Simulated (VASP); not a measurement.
OSZICAR of a VASP run on BiOF (space group P4/nmm):

File OSZICAR:
```
...
RMM:  12    -0.348828752882E+00   -0.70091E-06   -0.37925E-06  4055   0.464E-04    0.153E-05
RMM:  13    -0.348828820216E+00   -0.67334E-07   -0.35240E-06  4151   0.393E-04    0.514E-06
RMM:  14    -0.348828838258E+00   -0.18042E-07   -0.40201E-06  4253   0.361E-04    0.428E-06
RMM:  15    -0.348828761226E+00    0.77032E-07   -0.32477E-06  4365   0.347E-04    0.104E-06
RMM:  16    -0.348828801142E+00   -0.39916E-07   -0.36737E-06  4348   0.341E-04    0.129E-06
RMM:  17    -0.348828737122E+00    0.64020E-07   -0.30954E-06  4360   0.338E-04    0.410E-07
RMM:  18    -0.348828783790E+00   -0.46668E-07   -0.28493E-06  3894   0.337E-04    0.645E-07
RMM:  19    -0.348828701518E+00    0.82272E-07   -0.13723E-06  3702   0.336E-04    0.217E-07
RMM:  20    -0.348828745717E+00   -0.44199E-07   -0.20335E-06  3693   0.336E-04    0.529E-07
RMM:  21    -0.348828716662E+00    0.29054E-07   -0.13389E-06  3746   0.335E-04    0.177E-07
RMM:  22    -0.348828736273E+00   -0.19610E-07   -0.17936E-06  3698   0.335E-04    0.601E-07
RMM:  23    -0.348828703418E+00    0.32855E-07   -0.13544E-06  3598   0.335E-04    0.174E-07
RMM:  24    -0.348828757510E+00   -0.54092E-07   -0.19148E-06  3582   0.335E-04    0.534E-07
RMM:  25    -0.348828684851E+00    0.72659E-07   -0.13467E-06  3590   0.335E-04    0.182E-07
RMM:  26    -0.348828779253E+00   -0.94402E-07   -0.22578E-06  3584   0.335E-04    0.471E-07
RMM:  27    -0.348828721940E+00    0.57313E-07   -0.16867E-06  3593   0.335E-04    0.231E-07
RMM:  28    -0.348828737711E+00   -0.15771E-07   -0.18949E-06  3605   0.335E-04    0.446E-07
RMM:  29    -0.348828725453E+00    0.12259E-07   -0.18763E-06  3608   0.335E-04    0.225E-07
RMM:  30    -0.348828742165E+00   -0.16712E-07   -0.20480E-06  3611   0.335E-04    0.423E-07
RMM:  31    -0.348828698158E+00    0.44008E-07   -0.17755E-06  3612   0.335E-04    0.224E-07
RMM:  32    -0.348828765233E+00   -0.67075E-07   -0.23109E-06  3613   0.335E-04    0.382E-07
RMM:  33    -0.348828697733E+00    0.67500E-07   -0.17943E-06  3617   0.335E-04    0.243E-07
RMM:  34    -0.348828760713E+00   -0.62981E-07   -0.23438E-06  3619   0.335E-04    0.369E-07
RMM:  35    -0.348828713464E+00    0.47249E-07   -0.19441E-06  3619   0.335E-04    0.255E-07
RMM:  36    -0.348828742063E+00   -0.28599E-07   -0.22411E-06  3622   0.335E-04    0.359E-07
RMM:  37    -0.348828715908E+00    0.26156E-07   -0.20779E-06  3623   0.335E-04    0.250E-07
RMM:  38    -0.348828751845E+00   -0.35937E-07   -0.24083E-06  3630   0.335E-04    0.333E-07
RMM:  39    -0.348828704045E+00    0.47800E-07   -0.20154E-06  3629   0.335E-04    0.243E-07
RMM:  40    -0.348828764884E+00   -0.60839E-07   -0.25382E-06  3635   0.335E-04    0.313E-07
RMM:  41    -0.348828705862E+00    0.59022E-07   -0.20617E-06  3643   0.335E-04    0.264E-07
RMM:  42    -0.348828756133E+00   -0.50271E-07   -0.24696E-06  3631   0.335E-04    0.306E-07
RMM:  43    -0.348828718196E+00    0.37937E-07   -0.21315E-06  3631   0.335E-04    0.246E-07
RMM:  44    -0.348828742600E+00   -0.24404E-07   -0.24462E-06  3624   0.335E-04    0.295E-07
 Linear response progress:
  Degree of freedom:   3/  6
       N       E                     dE             d eps       ncg     rms          rms(c)
RMM:   1    -0.373066350924E+00   -0.37307E+00    0.27259E-01  7205   0.279E+00
RMM:   2    -0.363754266224E+00    0.93121E-02   -0.12431E-02  5811   0.707E-01    0.117E-01
RMM:   3    -0.365224224697E+00   -0.14700E-02   -0.15966E-03  6737   0.225E-01    0.629E-02
RMM:   4    -0.366707289212E+00   -0.14831E-02   -0.50525E-04  6186   0.118E-01    0.135E-02
RMM:   5    -0.366698229576E+00    0.90596E-05   -0.58713E-05  7323   0.354E-02    0.499E-03
RMM:   6    -0.366691909807E+00    0.63198E-05   -0.41638E-06  7215   0.110E-02    0.133E-03
RMM:   7    -0.366692655461E+00   -0.74565E-06   -0.99664E-07  7408   0.350E-03    0.652E-04
RMM:   8    -0.366692519994E+00    0.13547E-06    0.14745E-07  7203   0.137E-03    0.126E-04
RMM:   9    -0.366691469596E+00    0.10504E-05    0.12477E-07  7625   0.598E-04    0.593E-05
RMM:  10    -0.366691783402E+00   -0.31381E-06   -0.27136E-07  7632   0.357E-04    0.197E-05
RMM:  11    -0.366691818108E+00   -0.34706E-07    0.10344E-07  7734   0.288E-04    0.650E-06
RMM:  12    -0.366691765367E+00    0.52741E-07   -0.26055E-07  7844   0.265E-04    0.316E-06
RMM:  13    -0.366691764354E+00    0.10130E-08   -0.18967E-07  7563   0.257E-04    0.928E-07
RMM:  14    -0.366691763677E+00    0.67691E-09   -0.21836E-07  7014   0.254E-04    0.340E-07
RMM:  15    -0.366691762384E+00    0.12932E-08   -0.24786E-07  6190   0.252E-04    0.160E-07
RMM:  16    -0.366691764778E+00   -0.23941E-08   -0.12476E-07  5932   0.251E-04    0.911E-08
 Linear response progress:
  Degree of freedom:   4/  6
       N       E                     dE             d eps       ncg     rms          rms(c)
RMM:   1    -0.381524265651E+00   -0.38152E+00    0.27968E-01  6359   0.285E+00
RMM:   2    -0.371692835743E+00    0.98314E-02   -0.13927E-02  4987   0.744E-01    0.121E-01
RMM:   3    -0.372793953213E+00   -0.11011E-02   -0.20201E-03  5605   0.257E-01    0.597E-02
RMM:   4    -0.373850356112E+00   -0.10564E-02   -0.79628E-04  5663   0.140E-01    0.157E-02
RMM:   5    -0.373935604072E+00   -0.85248E-04   -0.61105E-05  6274   0.420E-02    0.977E-03
RMM:   6    -0.373916731955E+00    0.18872E-04   -0.13869E-05  5450   0.204E-02    0.170E-03
RMM:   7    -0.373928537686E+00   -0.11806E-04   -0.21760E-06  6010   0.649E-03    0.786E-04
RMM:   8    -0.373921790175E+00    0.67475E-05    0.35690E-07  5720   0.243E-03    0.188E-04
RMM:   9    -0.373922585036E+00   -0.79486E-06   -0.11351E-06  6077   0.106E-03    0.804E-05
RMM:  10    -0.373922835521E+00   -0.25049E-06    0.29673E-07  6393   0.533E-04    0.402E-05
RMM:  11    -0.373922874720E+00   -0.39199E-07   -0.13196E-07  6416   0.323E-04    0.129E-05
RMM:  12    -0.373922895581E+00   -0.20861E-07    0.52749E-07  6479   0.275E-04    0.617E-06
RMM:  13    -0.373922878164E+00    0.17417E-07    0.29399E-07  6399   0.257E-04    0.242E-06
RMM:  14    -0.373922884356E+00   -0.61923E-08    0.39989E-07  6796   0.247E-04    0.695E-07
RMM:  15    -0.373922890638E+00   -0.62812E-08    0.16329E-06  6509   0.243E-04    0.296E-07
RMM:  16    -0.373922888997E+00    0.16403E-08    0.13024E-06  5304   0.242E-04    0.102E-07
RMM:  17    -0.373922888783E+00    0.21451E-09    0.16630E-06  4946   0.242E-04    0.892E-08
 Linear response progress:
  Degree of freedom:   5/  6
       N       E                     dE             d eps       ncg     rms          rms(c)
RMM:   1    -0.534701313119E+00   -0.53470E+00    0.64423E-01  6437   0.334E+00
RMM:   2    -0.531174750006E+00    0.35266E-02   -0.19607E-02  6031   0.800E-01    0.684E-02
RMM:   3    -0.532601651346E+00   -0.14269E-02   -0.18478E-03  6500   0.205E-01    0.410E-02
RMM:   4    -0.533863171089E+00   -0.12615E-02   -0.20341E-04  5612   0.714E-02    0.109E-02
RMM:   5    -0.533987942510E+00   -0.12477E-03   -0.38410E-05  7198   0.253E-02    0.485E-03
RMM:   6    -0.533942269495E+00    0.45673E-04   -0.21244E-06  6948   0.722E-03    0.900E-04
RMM:   7    -0.533943879848E+00   -0.16104E-05   -0.23625E-07  7261   0.242E-03    0.512E-04
RMM:   8    -0.533945118187E+00   -0.12383E-05    0.27234E-08  7036   0.103E-03    0.160E-04
RMM:   9    -0.533941473852E+00    0.36443E-05    0.12967E-07  7170   0.468E-04    0.600E-05
RMM:  10    -0.533941635338E+00   -0.16149E-06    0.36923E-09  7602   0.275E-04    0.157E-05
RMM:  11    -0.533941831739E+00   -0.19640E-06    0.99452E-08  7681   0.215E-04    0.643E-06
RMM:  12    -0.533941846632E+00   -0.14893E-07    0.33613E-08  7769   0.197E-04    0.343E-06
RMM:  13    -0.533941872709E+00   -0.26077E-07    0.26734E-08  7551   0.189E-04    0.695E-07
RMM:  14    -0.533941877814E+00   -0.51048E-08    0.43955E-08  6977   0.186E-04    0.312E-07
 Linear response progress:
  Degree of freedom:   6/  6
       N       E                     dE             d eps       ncg     rms          rms(c)
RMM:   1    -0.547407817055E+00   -0.54741E+00    0.63294E-01  3382   0.335E+00
RMM:   2    -0.542801811934E+00    0.46060E-02   -0.21955E-02  3227   0.800E-01    0.673E-02
RMM:   3    -0.544196823731E+00   -0.13950E-02   -0.18581E-03  3401   0.211E-01    0.422E-02
RMM:   4    -0.545305804181E+00   -0.11090E-02   -0.22485E-04  3165   0.683E-02    0.148E-02
RMM:   5    -0.545493026333E+00   -0.18722E-03   -0.32855E-05  3769   0.262E-02    0.657E-03
RMM:   6    -0.545495562420E+00   -0.25361E-05   -0.32491E-06  3671   0.793E-03    0.270E-03
RMM:   7    -0.545496267543E+00   -0.70512E-06   -0.61214E-07  3629   0.371E-03    0.789E-04
RMM:   8    -0.545495636018E+00    0.63152E-06   -0.42110E-07  3664   0.153E-03    0.381E-04
RMM:   9    -0.545489370218E+00    0.62658E-05   -0.52286E-07  3500   0.861E-04    0.776E-05
RMM:  10    -0.545489343064E+00    0.27154E-07   -0.59260E-07  4014   0.492E-04    0.333E-05
RMM:  11    -0.545489450150E+00   -0.10709E-06   -0.11729E-07  3684   0.361E-04    0.108E-05
RMM:  12    -0.545489327394E+00    0.12276E-06   -0.22349E-07  4083   0.311E-04    0.510E-06
RMM:  13    -0.545489328645E+00   -0.12501E-08   -0.23533E-07  4098   0.292E-04    0.205E-06
RMM:  14    -0.545489334673E+00   -0.60284E-08   -0.23154E-07  4202   0.285E-04    0.104E-06
RMM:  15    -0.545489335386E+00   -0.71335E-09   -0.24869E-07  4047   0.282E-04    0.329E-07
RMM:  16    -0.545489334622E+00    0.76455E-09   -0.26516E-07  3346   0.281E-04    0.112E-07
RMM:  17    -0.545489335151E+00   -0.52926E-09   -0.28191E-07  3062   0.281E-04    0.883E-08
 Linear response finished
```

Question: Which electronic solver shows in the log?

Answer: The lines are labelled RMM, but they are linear-response steps, so they don't mean that ALGO = Fast or VeryFast was set. The INCAR had ALGO = Normal.

Question: Is the last E the crystal's total energy, and did the response cycles shown converge?

Answer: No, the last E is the energy of the response to an atomic displacement. The cycles for degrees of freedom 3 to 6 ended with energy changes below 1E-8, but the one before them stopped at a change of -0.24404E-07, still above that. The run had EDIFF = 1E-8, NELM = 100 (PBEsol GGA, plane waves, VASP's PBE PAW potentials (set 64)).

The structure comes from a computed database's BiOF entry (P4/nmm); how it stands against other phases isn't given here. It was relaxed first.
